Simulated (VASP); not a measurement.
Calculation: r2SCAN meta-GGA, VASP's PBE PAW potentials (set 64) (plane waves; VASP).

The input files of a VASP run:

KPOINTS:
```
Regular mesh
0
Gamma
  14 14 14
0 0 0
```

**POSCAR**
```
Ti
1
    0.0000000000     2.0545750000     2.0545750000
    2.0545750000     0.0000000000     2.0545750000
    2.0545750000     2.0545750000     0.0000000000
Ti
1
Direct
  0.0000000000   0.0000000000   0.0000000000
```

### INCAR
```
SYSTEM=Ti
PREC=Accurate; ENCUT=400; LREAL=.FALSE.
LASPH=.TRUE.
EDIFF=1E-6; NELM=100; ALGO=Normal
LMAXMIX=4; LMIXTAU=.TRUE.
ISMEAR=1; SIGMA=0.1
METAGGA=R2SCAN
IBRION=2; NSW=60; ISIF=3
EDIFFG=-0.01
LWAVE=.FALSE.; LCHARG=.FALSE.
```

POTCAR, in this order: Ti_sv (PBE.64 set). Program: vasp_std.

Q: Predict the energy per atom (σ→0), band gap (on the k-mesh).

A: 
| Item | Value |
|---|---|
| energy per atom (σ→0) | -12.870 eV/atom |
| band gap (on the k-mesh) | none (metal, semimetal or under 0.01 eV) |

**OSZICAR**
```
...
DAV:  18    -0.128704954654E+02    0.49841E-04   -0.19329E-05  2094   0.616E-02    0.783E-03
DAV:  19    -0.128705210676E+02   -0.25602E-04   -0.98813E-06  2824   0.434E-02    0.105E-02
DAV:  20    -0.128705084632E+02    0.12604E-04   -0.32043E-06  2032   0.157E-02    0.284E-03
DAV:  21    -0.128705172970E+02   -0.88338E-05   -0.56971E-07  1302   0.960E-03    0.160E-03
DAV:  22    -0.128705151680E+02    0.21290E-05   -0.10068E-07  1048   0.433E-03    0.672E-04
DAV:  23    -0.128705173871E+02   -0.22191E-05   -0.52927E-08  1042   0.271E-03    0.297E-04
DAV:  24    -0.128705167580E+02    0.62906E-06   -0.11830E-08  1040   0.175E-03
   1 F= -.12870517E+02 E0= -.12870379E+02  d E =-.128705E+02
```

The structure comes from a computed database's Ti entry (Fm-3m); how it stands against other phases isn't given here. The cell relaxation at this level met its criterion at the first step, so the cell stayed as given, with a pressure of 0.05 GPa left.
